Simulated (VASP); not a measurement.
# SnGeTe3: relaxation of cell and atoms with PBE

The system is SnGeTe3.

```
CELL_PARAMETERS angstrom
2.14812 1.24022 9.45900
-2.14812 1.24022 9.45900
0.00000 -2.48044 9.45900
ATOMIC_POSITIONS crystal
Sn 0.60255 0.60255 0.60255
Ge 0.40193 0.40193 0.40193
Te 0.20955 0.20955 0.20955
Te 0.78576 0.78576 0.78576
Te 0.99988 0.99988 0.99988
```

The cell was built by a generator and needn't be a form met in nature.

```json
{
  "Program": "VASP 6.6.1",
  "Task": "relaxation of cell and atoms",
  "Functional": "PBE",
  "Potentials or basis": "VASP PAW PBE potentials, release 64 (Sn_d, Ge_d, Te)",
  "Cutoff": "520 eV",
  "k mesh": "8 × 8 × 8",
  "Occupations": "gaussian, width 0.1 eV",
  "Spin": "no spin polarisation",
  "Further INCAR settings": "ALGO = Normal; EDIFF = 1e-06; IBRION = 2; EDIFFG = -0.01; NSW = 90; ISIF = 3"
}
```

The relaxed volume is 31.11 Å³/atom, the relaxed cell is a = 10.595 Å, b = 10.595 Å, c = 10.595 Å, α = 22.72°, β = 22.72°, γ = 22.72° and the space group after relaxing (to 0.05 Å) is R3m (No. 160). The energy gained by relaxing is 9.6 meV/atom. The ionic steps are 31, the pressure after relaxing is 0.0 GPa and the largest force after relaxing is 0.007 eV/Å. The band gap on the k mesh is none (metal or under the smearing width).

Forces on the atoms (eV/Å):
```
Sn   0.000  0.000  0.002
Ge   0.000  0.000  0.000
Te   0.000  0.000  0.007
Te   0.000  0.000 -0.002
Te   0.000  0.000 -0.007
```

The path:
| step | energy change (eV) | largest force (eV/Å) | pressure (GPa) | volume (Å³) |
| --- | --- | --- | --- | --- |
| 1 | 0.0000 | 0.1694 | 0.07 | 151.20 |
| 2 | -0.0081 | 0.1075 | -0.05 | 151.48 |
| 3 | -0.0182 | 0.1352 | -0.46 | 152.26 |
| 4 | -0.0224 | 0.1038 | 0.06 | 150.55 |
| 5 | -0.0225 | 0.1017 | 0.14 | 150.42 |
| 6 | -0.0225 | 0.1027 | 0.08 | 150.47 |
| 7 | -0.0240 | 0.0985 | 0.08 | 150.62 |
| 8 | -0.0282 | 0.0872 | 0.11 | 151.08 |
| 9 | -0.0339 | 0.1453 | 0.17 | 151.98 |
| 10 | -0.0319 | 0.3881 | 0.44 | 153.74 |
| 11 | -0.0354 | 0.2380 | 0.24 | 152.67 |
| 12 | -0.0366 | 0.2273 | 0.20 | 152.97 |
| 13 | -0.0394 | 0.1940 | 0.02 | 153.89 |
| 14 | -0.0418 | 0.1265 | -0.29 | 155.73 |
| 15 | -0.0435 | 0.1033 | -0.15 | 155.52 |
| 16 | -0.0444 | 0.0841 | -0.06 | 155.35 |
| 17 | -0.0448 | 0.0914 | 0.11 | 155.01 |
| 18 | -0.0449 | 0.0762 | 0.01 | 155.13 |
| 19 | -0.0449 | 0.0795 | 0.05 | 155.11 |
| 20 | -0.0453 | 0.0726 | 0.01 | 155.23 |
| 21 | -0.0459 | 0.0741 | -0.07 | 155.60 |
| 22 | -0.0459 | 0.0918 | -0.14 | 155.76 |
| 23 | -0.0462 | 0.0867 | -0.08 | 155.69 |
| 24 | -0.0468 | 0.0712 | 0.01 | 155.47 |
| 25 | -0.0470 | 0.0763 | 0.22 | 155.03 |
| 26 | -0.0471 | 0.0638 | 0.08 | 155.23 |
| 27 | -0.0475 | 0.0449 | 0.04 | 155.37 |
| 28 | -0.0479 | 0.0177 | -0.03 | 155.67 |
| 29 | -0.0479 | 0.0141 | -0.05 | 155.71 |
| 30 | -0.0479 | 0.0154 | -0.04 | 155.70 |
| 31 | -0.0479 | 0.0074 | 0.04 | 155.57 |

Final structure:
```
CELL_PARAMETERS angstrom
2.08639 1.20458 10.31701
-2.08639 1.20458 10.31701
0.00000 -2.40916 10.31701
ATOMIC_POSITIONS crystal
Sn 0.60510 0.60510 0.60510
Ge 0.39905 0.39905 0.39905
Te 0.21541 0.21541 0.21541
Te 0.78063 0.78063 0.78063
Te 0.99947 0.99947 0.99947
```

Levels at points of the mesh, in eV from the Fermi level:
| k point | band 19 | band 20 | band 21 | band 22 | band 23 | band 24 | band 25 | band 26 | band 27 |
| --- | --- | --- | --- | --- | --- | --- | --- | --- | --- |
| (0.00, 0.00, 0.00) | -0.96 | -0.96 | -0.84 | -0.52 | -0.52 | 0.89 | 1.73 | 1.92 | 1.92 |
| (0.50, 0.00, 0.00) | -2.73 | -2.30 | -2.28 | -1.65 | -0.75 | 0.14 | 1.71 | 2.46 | 3.35 |
| (0.50, 0.50, 0.00) | -2.84 | -2.00 | -1.30 | -1.21 | -1.04 | -0.37 | 1.96 | 2.08 | 3.02 |
| (0.50, 0.50, 0.50) | -0.87 | -0.87 | -0.61 | -0.61 | -0.08 | 0.67 | 1.82 | 2.10 | 2.10 |

Run time: 57 min on 4 MPI ranks on Intel(R) Xeon(R) 6975P-C (Granite Rapids), with other jobs on the host, peak memory 1.3 GiB a rank.

The run has no spin-orbit coupling, so splittings on Te are missing.
